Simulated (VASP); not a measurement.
These are PBE GGA, VASP's PBE PAW potentials (set 64) (plane waves; VASP 6.6.1) values and carry that method's errors.

Input for VASP

POSCAR:
```
CaO(100) slab
1
    3.4218915410    -0.0000000000    -0.0000000000
   -0.0000000000     3.4218915410     0.0000000000
    0.0000000000     0.0000000000    29.6091796417
O Ca
6 6
Direct
  0.0000000000   0.5000000000   0.2957020000
  0.0000000000   0.5000000000   0.4591400000
  0.5000000000   0.0000000000   0.3774210000
  0.0000000000   0.5000000000   0.6225790000
  0.5000000000   0.0000000000   0.5408600000
  0.5000000000   0.0000000000   0.7042980000
  0.5000000000   0.0000000000   0.2957020000
  0.0000000000   0.5000000000   0.3774210000
  0.5000000000   0.0000000000   0.4591400000
  0.0000000000   0.5000000000   0.5408600000
  0.5000000000   0.0000000000   0.6225790000
  0.0000000000   0.5000000000   0.7042980000
```

KPOINTS:
```
Automatic mesh
0
Gamma
6 6 1
0 0 0
```

### INCAR
```
! general
SYSTEM = CaO(100) slab
PREC   = Normal
ENCUT  = 450
LREAL  = F
LASPH  = T

! electronic loop
EDIFF  = 1E-5
NELM   = 100
NELMIN = 4
ALGO   = Normal

! smearing
ISMEAR = 0
SIGMA  = 0.05

! functional
GGA    = PE

! ions
IBRION = 2
NSW    = 50
ISIF   = 2
EDIFFG = -0.03

! output
LWAVE  = T
LCHARG = F

! other
LDIPOL = T
IDIPOL = 3
DIPOL  = 0.5 0.5 0.5
```

POTCAR, in this order: O Ca_sv (PBE.64 set). Program: vasp_std.

Output of the run:

**OSZICAR**
```
       N       E                     dE             d eps       ncg     rms          rms(c)
DAV:   1     0.103663244850E+04    0.10366E+04   -0.46456E+04  1300   0.141E+03
DAV:   2     0.142410329241E+02   -0.10224E+04   -0.10030E+04  1469   0.446E+02
DAV:   3    -0.813076899613E+02   -0.95549E+02   -0.94986E+02  1500   0.123E+02
DAV:   4    -0.875566386089E+02   -0.62489E+01   -0.62341E+01  1864   0.318E+01
DAV:   5    -0.884668732677E+02   -0.91023E+00   -0.90993E+00  1896   0.689E+00    0.214E+01
DAV:   6    -0.766246145566E+02    0.11842E+02   -0.73726E+01  1616   0.365E+01    0.913E+00
DAV:   7    -0.764679467137E+02    0.15667E+00   -0.87312E+00  1472   0.123E+01    0.491E+00
DAV:   8    -0.760829809473E+02    0.38497E+00   -0.13763E+00  1456   0.580E+00    0.143E+00
DAV:   9    -0.759694052866E+02    0.11358E+00   -0.32428E-01  1432   0.251E+00    0.483E-01
DAV:  10    -0.759369589015E+02    0.32446E-01   -0.57260E-02  1784   0.798E-01    0.383E-01
DAV:  11    -0.759090966559E+02    0.27862E-01   -0.19650E-02  1374   0.509E-01    0.161E-01
DAV:  12    -0.759047186890E+02    0.43780E-02   -0.57316E-03  1566   0.305E-01    0.115E-01
DAV:  13    -0.759047566120E+02   -0.37923E-04   -0.34143E-03  1374   0.263E-01    0.647E-02
DAV:  14    -0.759067684102E+02   -0.20118E-02   -0.14723E-03  1528   0.198E-01    0.343E-02
DAV:  15    -0.759080642737E+02   -0.12959E-02   -0.49238E-04  1488   0.105E-01    0.284E-02
DAV:  16    -0.759086619553E+02   -0.59768E-03   -0.30164E-04  1144   0.644E-02    0.207E-02
DAV:  17    -0.759089258586E+02   -0.26390E-03   -0.11319E-04  1072   0.363E-02    0.102E-02
DAV:  18    -0.759090656480E+02   -0.13979E-03   -0.18799E-05   960   0.189E-02    0.622E-03
DAV:  19    -0.759093160227E+02   -0.25037E-03   -0.52157E-05  1046   0.184E-02    0.675E-03
DAV:  20    -0.759094253873E+02   -0.10936E-03   -0.20353E-05  1000   0.170E-02    0.323E-03
DAV:  21    -0.759095352915E+02   -0.10990E-03   -0.15750E-05   959   0.878E-03    0.315E-03
DAV:  22    -0.759095526707E+02   -0.17379E-04   -0.10513E-06   808   0.505E-03    0.183E-03
DAV:  23    -0.759095815106E+02   -0.28840E-04   -0.24839E-06   773   0.552E-03    0.155E-03
DAV:  24    -0.759095846954E+02   -0.31849E-05   -0.58485E-07   800   0.316E-03
   1 F= -.75909585E+02 E0= -.75909585E+02  d E =-.759096E+02
       N       E                     dE             d eps       ncg     rms          rms(c)
DAV:   1    -0.759131313584E+02   -0.35498E-02   -0.18457E+00  1150   0.617E+00    0.212E-01
DAV:   2    -0.759161657493E+02   -0.30344E-02   -0.38388E-02  1238   0.931E-01    0.105E-01
DAV:   3    -0.759159168979E+02    0.24885E-03   -0.16775E-03  1784   0.153E-01    0.603E-02
DAV:   4    -0.759157382139E+02    0.17868E-03   -0.64797E-04  1286   0.140E-01    0.170E-02
DAV:   5    -0.759157441035E+02   -0.58895E-05   -0.12951E-04  1232   0.497E-02    0.137E-02
DAV:   6    -0.759157421860E+02    0.19175E-05   -0.27682E-05   998   0.223E-02
   2 F= -.75915742E+02 E0= -.75915742E+02  d E =-.615749E-02
       N       E                     dE             d eps       ncg     rms          rms(c)
DAV:   1    -0.759035969146E+02    0.12147E-01   -0.12311E+01  1140   0.159E+01    0.550E-01
DAV:   2    -0.759243373594E+02   -0.20740E-01   -0.26164E-01  1262   0.243E+00    0.280E-01
DAV:   3    -0.759226190347E+02    0.17183E-02   -0.11719E-02  1806   0.405E-01    0.159E-01
DAV:   4    -0.759214056147E+02    0.12134E-02   -0.38316E-03  1309   0.343E-01    0.511E-02
DAV:   5    -0.759214096170E+02   -0.40023E-05   -0.89872E-04  1352   0.133E-01    0.339E-02
DAV:   6    -0.759213976471E+02    0.11970E-04   -0.16933E-04  1380   0.539E-02    0.158E-02
DAV:   7    -0.759213911875E+02    0.64596E-05   -0.18847E-05   949   0.261E-02
   3 F= -.75921391E+02 E0= -.75921391E+02  d E =-.118065E-01
       N       E                     dE             d eps       ncg     rms          rms(c)
DAV:   1    -0.759212639607E+02    0.13369E-03   -0.17625E-01  1158   0.191E+00    0.671E-02
DAV:   2    -0.759215620445E+02   -0.29808E-03   -0.36670E-03  1277   0.286E-01    0.331E-02
DAV:   3    -0.759215440366E+02    0.18008E-04   -0.16970E-04  1525   0.489E-02    0.186E-02
DAV:   4    -0.759215372365E+02    0.68001E-05   -0.61686E-05  1038   0.430E-02
   4 F= -.75921537E+02 E0= -.75921537E+02  d E =-.119525E-01
       N       E                     dE             d eps       ncg     rms          rms(c)
DAV:   1    -0.759211459292E+02    0.39811E-03   -0.10371E+00  1140   0.520E+00    0.216E-01
DAV:   2    -0.759231213607E+02   -0.19754E-02   -0.28540E-02  1320   0.888E-01    0.105E-01
DAV:   3    -0.759229072860E+02    0.21407E-03   -0.12510E-03  1792   0.229E-01    0.543E-02
DAV:   4    -0.759227851937E+02    0.12209E-03   -0.36371E-04  1311   0.193E-01    0.194E-02
DAV:   5    -0.759227888042E+02   -0.36105E-05   -0.23276E-04  1384   0.817E-02    0.173E-02
DAV:   6    -0.759227873329E+02    0.14714E-05   -0.45852E-05  1216   0.266E-02
   5 F= -.75922787E+02 E0= -.75922787E+02  d E =-.125010E-02
       N       E                     dE             d eps       ncg     rms          rms(c)
DAV:   1    -0.759227865059E+02    0.22983E-05   -0.30564E-03  1232   0.284E-01    0.126E-02
DAV:   2    -0.759227936943E+02   -0.71884E-05   -0.92150E-05  1302   0.489E-02    0.745E-03
DAV:   3    -0.759227931270E+02    0.56725E-06   -0.34760E-06   794   0.112E-02    0.393E-03
DAV:   4    -0.759227931373E+02   -0.10265E-07   -0.27554E-06   776   0.944E-03
   6 F= -.75922793E+02 E0= -.75922793E+02  d E =-.125590E-02
       N       E                     dE             d eps       ncg     rms          rms(c)
DAV:   1    -0.759227819112E+02    0.11216E-04   -0.11385E-01  1142   0.182E+00    0.829E-02
DAV:   2    -0.759230528564E+02   -0.27095E-03   -0.35689E-03  1235   0.321E-01    0.375E-02
DAV:   3    -0.759230414672E+02    0.11389E-04   -0.12187E-04  1734   0.524E-02    0.168E-02
DAV:   4    -0.759230365696E+02    0.48976E-05   -0.21748E-05   904   0.346E-02
   7 F= -.75923037E+02 E0= -.75923037E+02  d E =-.243432E-03
```

**OUTCAR**
```
------------------------ aborting loop because EDIFF is reached ----------------------------------------
  FORCE on cell =-STRESS in cart. coord.  units (eV):
  Direction    XX          YY          ZZ          XY          YZ          ZX
  --------------------------------------------------------------------------------------
  Total       -3.7804646     -3.7804646     -1.4491723      0.0000000      0.0000000      0.0000000
  in kB      -17.4701606    -17.4701606     -6.6968683      0.0000000      0.0000000      0.0000000
  external PRESSURE =     -13.8790632 kB  Pullay stress =       0.0000000 kB
  volume of cell :      346.70
      direct lattice vectors                 reciprocal lattice vectors
     3.421891541  0.000000000  0.000000000     0.292236030  0.000000000  0.000000000
     0.000000000  3.421891541  0.000000000     0.000000000  0.292236030  0.000000000
     0.000000000  0.000000000 29.609179642     0.000000000  0.000000000  0.033773310
 POSITION                                       TOTAL-FORCE (eV/Angst)
 -----------------------------------------------------------------------------------
      3.42189      1.71095      8.78898         0.000000     -0.000000      0.012303
      0.00000      1.71095     13.59576         0.000000      0.000000     -0.010135
      1.71095      0.00000     11.14774         0.000000      0.000000      0.020517
      3.42189      1.71095     18.46144         0.000000      0.000000     -0.020517
      1.71095      0.00000     16.01342        -0.000000      0.000000      0.010135
      1.71095      0.00000     20.82020        -0.000000      0.000000     -0.012303
      1.71095      0.00000      8.77211         0.000000      0.000000      0.008342
      0.00000      1.71095     11.15820         0.000000      0.000000      0.008173
      1.71095      0.00000     13.59011        -0.000000     -0.000000      0.001362
      3.42189      1.71095     16.01907         0.000000      0.000000     -0.001362
      1.71095      0.00000     18.45098         0.000000      0.000000     -0.008173
      0.00000      1.71095     20.83707        -0.000000     -0.000000     -0.008342
 -----------------------------------------------------------------------------------
    total drift:                                0.000000      0.000000      0.000000
  FREE ENERGIE OF THE ION-ELECTRON SYSTEM (eV)
  ---------------------------------------------------
  free  energy   TOTEN  =       -75.9230365696 eV

  energy  without entropy=      -75.9230365696  energy(sigma->0) =      -75.92303657

 reached required accuracy - stopping structural energy minimisation
```
(Selected blocks of OUTCAR.)

### CONTCAR
```
CaO(100) slab
   1.00000000000000
     3.4218915409999999    0.0000000000000000    0.0000000000000000
     0.0000000000000000    3.4218915409999999    0.0000000000000000
     0.0000000000000000    0.0000000000000000   29.6091796416999991
  O               Ca
     6     6
Direct
     1.0000000000000000    0.5000000000000000    0.2968328526167805
     0.0000000000000000    0.5000000000000000    0.4591739612154761
     0.5000000000000000    0.0000000000000000    0.3764960882573053
     1.0000000000000000    0.5000000000000000    0.6235039117426948
     0.5000000000000000    0.0000000000000000    0.5408260387845240
     0.5000000000000000    0.0000000000000000    0.7031671473832194
     0.5000000000000000    0.0000000000000000    0.2962633096248495
     0.0000000000000000    0.5000000000000000    0.3768494930462311
     0.5000000000000000    0.0000000000000000    0.4589828768665212
     1.0000000000000000    0.5000000000000000    0.5410171231334788
     0.5000000000000000    0.0000000000000000    0.6231505069537688
     0.0000000000000000    0.5000000000000000    0.7037366903751504
```

File OUTCAR:
```
 val. band max:       -0.9113267758   @ k =   0.0000   0.0000   0.0000

 cond. band min:       2.0515494339   @ k =   0.0000   0.0000   0.0000


 Fermi energy:        -0.6801040520

 k-point     1 :       0.0000    0.0000    0.0000
  band No.  band energies     occupation
      1     -39.0759      2.00000
      2     -39.0759      2.00000
      3     -38.7798      2.00000
      4     -38.7228      2.00000
      5     -38.6036      2.00000
      6     -38.6011      2.00000
      7     -20.3700      2.00000
      8     -20.3689      2.00000
      9     -20.1177      2.00000
     10     -19.9912      2.00000
     11     -19.9431      2.00000
     12     -19.9431      2.00000
     13     -19.9430      2.00000
     14     -19.9430      2.00000
     15     -19.7694      2.00000
     16     -19.7509      2.00000
     17     -19.7509      2.00000
     18     -19.6593      2.00000
     19     -19.6593      2.00000
     20     -19.6182      2.00000
     21     -19.5431      2.00000
     22     -19.5431      2.00000
     23     -19.5311      2.00000
     24     -19.5311      2.00000
     25     -16.4422      2.00000
     26     -16.2600      2.00000
     27     -16.2076      2.00000
     28     -16.1289      2.00000
     29     -15.8836      2.00000
     30     -15.8689      2.00000
     31      -2.6521      2.00000
     32      -2.5857      2.00000
     33      -2.3925      2.00000
     34      -2.0537      2.00000
     35      -1.6546      2.00000
     36      -1.4200      2.00000
     37      -1.4200      2.00000
     38      -1.3862      2.00000
     39      -1.3862      2.00000
     40      -1.3058      2.00000
     41      -1.3058      2.00000
     42      -1.2763      2.00000
     43      -1.1581      2.00000
     44      -1.1581      2.00000
     45      -0.9235      2.00000
     46      -0.9235      2.00000
     47      -0.9113      2.00000
     48      -0.9113      2.00000
     49       2.0515      0.00000
     50       2.0963      0.00000
     51       2.6986      0.00000
...
```

At this cut-off the stress carries a Pulay error, which pulls relaxed volumes low.

The cell is a thin slab with vacuum, built from CaO (rock salt): (100) face.
